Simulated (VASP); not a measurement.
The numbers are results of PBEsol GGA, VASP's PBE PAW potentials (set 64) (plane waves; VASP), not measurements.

VASP input:

KPOINTS:
```
kpoints
0
G
  4 4 4
0 0 0
```

INCAR:
```
! general
SYSTEM  = CsPbF3
PREC    = Accurate
ENCUT   = 400   ! plane-wave cut-off (eV)
LREAL   = F   ! projection in real space or not
LASPH   = T

! electronic loop
EDIFF   = 1E-6   ! SCF stop (eV)
NELM    = 100
ALGO    = Normal
LMAXMIX = 4

! smearing
ISMEAR  = 0   ! Gaussian
SIGMA   = 0.01   ! width (eV)

! functional
GGA     = PS

! ions
ISIF    = 2   ! forces and stress, cell fixed

! output
LWAVE   = F
LCHARG  = F
```

POSCAR:
```
CsPbF3
1
    4.7437780000     0.0000000000     0.0000000000
    0.0000000000     4.7437780000     0.0000000000
    0.0000000000     0.0000000000     4.7437780000
Cs Pb F
1 1 3
Direct
  0.5000000000   0.5000000000   0.5000000000
  0.0000000000   0.0000000000   0.0000000000
  0.0000000000   0.5000000000   0.0000000000
  0.5000000000   0.0000000000   0.0000000000
  0.0000000000   0.0000000000   0.5000000000
```

POTCAR, in this order: Cs_sv Pb_d F (PBE.64 set). Program: vasp_std.

What VASP printed:

**OSZICAR**
```
       N       E                     dE             d eps       ncg     rms          rms(c)
DAV:   1     0.446224974491E+03    0.44622E+03   -0.19139E+04   528   0.142E+03
DAV:   2     0.150322300658E+02   -0.43119E+03   -0.41934E+03   654   0.402E+02
DAV:   3    -0.244060334314E+02   -0.39438E+02   -0.39212E+02   588   0.142E+02
DAV:   4    -0.256694992713E+02   -0.12635E+01   -0.12599E+01   692   0.282E+01
DAV:   5    -0.256998522672E+02   -0.30353E-01   -0.30344E-01   646   0.379E+00    0.837E+00
DAV:   6    -0.232674328398E+02    0.24324E+01   -0.99305E+00   692   0.280E+01    0.311E+00
DAV:   7    -0.232848125542E+02   -0.17380E-01   -0.11986E+00   574   0.575E+00    0.207E+00
DAV:   8    -0.232555195193E+02    0.29293E-01   -0.18844E-01   594   0.394E+00    0.553E-01
DAV:   9    -0.232485158447E+02    0.70037E-02   -0.47842E-02   796   0.158E+00    0.132E-01
DAV:  10    -0.232495826850E+02   -0.10668E-02   -0.34631E-03   608   0.397E-01    0.366E-02
DAV:  11    -0.232496380883E+02   -0.55403E-04   -0.20528E-04   758   0.124E-01    0.105E-02
DAV:  12    -0.232496444247E+02   -0.63365E-05   -0.37695E-05   584   0.448E-02    0.122E-02
DAV:  13    -0.232496416933E+02    0.27314E-05   -0.16432E-05   780   0.288E-02    0.145E-03
DAV:  14    -0.232496417685E+02   -0.75243E-07   -0.80920E-07   318   0.107E-02
   1 F= -.23249642E+02 E0= -.23249642E+02  d E =-.731763E-19
```

File OUTCAR:
```
------------------------ aborting loop because EDIFF is reached ----------------------------------------
  FORCE on cell =-STRESS in cart. coord.  units (eV):
  Direction    XX          YY          ZZ          XY          YZ          ZX
  --------------------------------------------------------------------------------------
  Total       -1.9696848     -1.9696848     -1.9696848     -0.0000000     -0.0000000     -0.0000000
  in kB      -29.5620290    -29.5620290    -29.5620290     -0.0000000     -0.0000000     -0.0000000
  external PRESSURE =     -29.5620290 kB  Pullay stress =       0.0000000 kB
  volume of cell :      106.75
      direct lattice vectors                 reciprocal lattice vectors
     4.743778000  0.000000000  0.000000000     0.210802445  0.000000000  0.000000000
     0.000000000  4.743778000  0.000000000     0.000000000  0.210802445  0.000000000
     0.000000000  0.000000000  4.743778000     0.000000000  0.000000000  0.210802445
  FREE ENERGIE OF THE ION-ELECTRON SYSTEM (eV)
  ---------------------------------------------------
  free  energy   TOTEN  =       -23.2496417685 eV

  energy  without entropy=      -23.2496417685  energy(sigma->0) =      -23.24964177
```
(Selected blocks of OUTCAR.)

File OUTCAR:
```
 val. band max:        2.5968851256   @ k =   0.5000   0.5000   0.5000

 cond. band min:       4.9990386014   @ k =   0.5000   0.5000   0.5000


 Fermi energy:         2.6558130453

 k-point     1 :       0.0000    0.0000    0.0000
  band No.  band energies     occupation
      1     -20.3742      2.00000
      2     -20.1487      2.00000
      3     -20.1487      2.00000
      4     -18.7139      2.00000
      5     -13.4865      2.00000
      6     -13.4865      2.00000
      7     -13.4865      2.00000
      8     -13.1904      2.00000
      9     -13.1904      2.00000
     10      -5.6393      2.00000
     11      -5.6393      2.00000
     12      -5.6393      2.00000
     13      -3.4701      2.00000
     14      -3.1652      2.00000
     15      -3.1652      2.00000
     16      -3.1652      2.00000
     17      -1.5143      2.00000
     18      -1.5143      2.00000
     19      -1.5143      2.00000
     20      -1.3685      2.00000
     21      -1.3685      2.00000
     22      -1.3685      2.00000
     23       6.8541      0.00000
     24       6.8952      0.00000
     25       6.8952      0.00000
     26       8.9000      0.00000

 k-point     2 :       0.2500    0.0000    0.0000
  band No.  band energies     occupation
      1     -20.3210      2.00000
      2     -20.1529      2.00000
      3     -20.1370      2.00000
      4     -18.7260      2.00000
      5     -13.4926      2.00000
      6     -13.4926      2.00000
      7     -13.4863      2.00000
      8     -13.3461      2.00000
      9     -13.1905      2.00000
     10      -5.7504      2.00000
     11      -5.5724      2.00000
     12      -5.5724      2.00000
     13      -4.5474      2.00000
     14      -3.1867      2.00000
     15      -3.1867      2.00000
     16      -2.0082      2.00000
     17      -1.5764      2.00000
     18      -1.5446      2.00000
     19      -1.5446      2.00000
     20      -1.4096      2.00000
     21      -1.4096      2.00000
     22      -0.7881      2.00000
...
```

At this cut-off the stress carries a Pulay error, which pulls relaxed volumes low. Unless said otherwise, spin-orbit coupling is left out, though it shifts the bands of the heavy elements here.

The structure comes from a computed database's CsPbF3 entry (Pm-3m); how it stands against other phases isn't given here. The cell was not relaxed at this level, and its volume differs by -5.9 % from the start's.
